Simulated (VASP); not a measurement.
Level of theory: PBEsol GGA, VASP's PBE PAW potentials (set 64) (plane waves; VASP).

VASP ran on this input.

INCAR:
```
! general
SYSTEM   =  SnP
PREC     =  Accurate
ENCUT    =  400
LREAL    =  .FALSE.   ! projection in real space or not
LASPH    =  .TRUE.   ! aspherical one-centre terms

! electronic loop
EDIFF    =  1E-7   ! SCF stop (eV)
NELM     =  100   ! most electronic steps
ALGO     =  Normal   ! blocked Davidson
LMAXMIX  =  4   ! l cut-off of mixed one-centre charges

! smearing
ISMEAR   =  -5   ! tetrahedra, Bloechl

! functional
GGA      =  PS   ! PBEsol

! ions
ISIF     =  2   ! forces and stress, cell fixed

! output
LWAVE    =  .FALSE.
LCHARG   =  .TRUE.
LORBIT   =  11
NEDOS    =  601
```

KPOINTS:
```
Automatic
0
G
  13 13 13
0 0 0
```

**POSCAR**
```
SnP
1
    0.0000000000     2.7593368809     2.7593368809
    2.7593368809     0.0000000000     2.7593368809
    2.7593368809     2.7593368809     0.0000000000
Sn P
1 1
Direct
  0.5000000000   0.5000000000   0.5000000000
  0.0000000000   0.0000000000   0.0000000000
```

POTCAR, in this order: Sn_d P (PBE.64 set). Program: vasp_std.

For a metal the tetrahedron method with Blöchl corrections gives inexact stress and forces. Unless said otherwise, spin-orbit coupling is left out, though it shifts the bands of the heavy elements here.

Task: What does the run give for the energy per atom (σ→0), band gap (on the k-mesh)?

Result: 
energy per atom (σ→0): -5.070 eV/atom
band gap (on the k-mesh): none (metal, semimetal or under 0.01 eV)

### OSZICAR
```
...
DAV:   8    -0.101393540378E+02    0.17915E-02   -0.65222E-03  2579   0.953E-01    0.903E-02
DAV:   9    -0.101393315748E+02    0.22463E-04   -0.59264E-04  2927   0.308E-01    0.637E-02
DAV:  10    -0.101393393017E+02   -0.77269E-05   -0.53290E-05  2529   0.575E-02    0.192E-02
DAV:  11    -0.101393329014E+02    0.64003E-05   -0.10738E-05  3093   0.391E-02    0.489E-03
DAV:  12    -0.101393321885E+02    0.71285E-06   -0.90887E-07  2684   0.113E-02    0.259E-03
DAV:  13    -0.101393325983E+02   -0.40973E-06   -0.47820E-08  1522   0.251E-03    0.147E-03
DAV:  14    -0.101393326482E+02   -0.49899E-07   -0.20716E-08  1387   0.132E-03
   1 F= -.10139333E+02 E0= -.10139333E+02  d E =0.000000E+00
```

The structure comes from a computed database's SnP entry (Fm-3m); how it stands against other phases isn't given here. It was relaxed first. The electron count is odd and the run is not spin-polarised, which forces a metal.
